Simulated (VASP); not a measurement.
VASP runs on As$_{2}$Ru (space group Pnnm) share one base input (LDA (Ceperley-Alder, Perdew-Zunger), plane waves, VASP's LDA PAW potentials (set 64)) and change the settings named in each case.

POSCAR:
```
As2Ru
1
    5.4355600000     0.0000000000     0.0000000000
    0.0000000000     6.2059500000     0.0000000000
    0.0000000000     0.0000000000     3.0011500000
As Ru
4 2
Direct
  0.3292200000   0.8663500000   0.5000000000
  0.6707800000   0.1336500000   0.5000000000
  0.8292200000   0.6336500000   0.0000000000
  0.1707800000   0.3663500000   0.0000000000
  0.5000000000   0.5000000000   0.5000000000
  0.0000000000   0.0000000000   0.0000000000
```

### INCAR
```
ALGO=Normal
EDIFF=1E-6
ENCUT=300
ISIF=2
ISMEAR=-1
LASPH=T
LCHARG=F
LMAXMIX=4
LREAL=F
LWAVE=F
NELM=100
PREC=Accurate
SIGMA=0.01
SYSTEM=As2Ru
```

### KPOINTS
```
Regular mesh
0
Gamma
3 3 6
0 0 0
```

POTCAR, in this order: As Ru_pv (LDA.64 set). Program: vasp_std.

```csv
change,E(σ→0) (eV/atom),pressure (GPa),largest force (eV/Å)
base run,-7.5793,-5.80,0.194
"GGA = PS, POTCAR As Ru_pv (PBE.64 set)",-7.2114,[?],0.183
"GGA_COMPAT = .FALSE., LNONCOLLINEAR = .TRUE., LSORBIT = .TRUE., MAGMOM = 0.0 0.0 0.0 0.0 0.0 0.0 0.0 0.0 0.0 0.0 0.0 0.0 0.0 0.0 0.0 0.0 0.0 0.0, program vasp_ncl",-7.6337,-5.68,0.192
KPOINTS 3×3×5 Γ-centred mesh,-7.5791,-5.82,0.165
```

### Question
Fill in the missing entry.

### Answer

- GGA = PS, POTCAR As Ru_pv (PBE.64 set), pressure (GPa): -2.92

Energies of different potentials or functionals have different zeros.  At 300 eV the pressure can carry a Pulay error. The largest force is not converged with the k-mesh: going from 3×3×6 to 3×3×5 moves it more than the change of functional does.

Left out are runs that ran out of time, are held back, or changed the cell or the kind of run, fixed moments of cells without a moment, rows past the twelfth, gaps on odd meshes, pressures of charged cells and columns that move by less than the noise.

The structure comes from a computed database's As2Ru entry (Pnnm). The cell was not relaxed at this level, forces remain on its atoms.
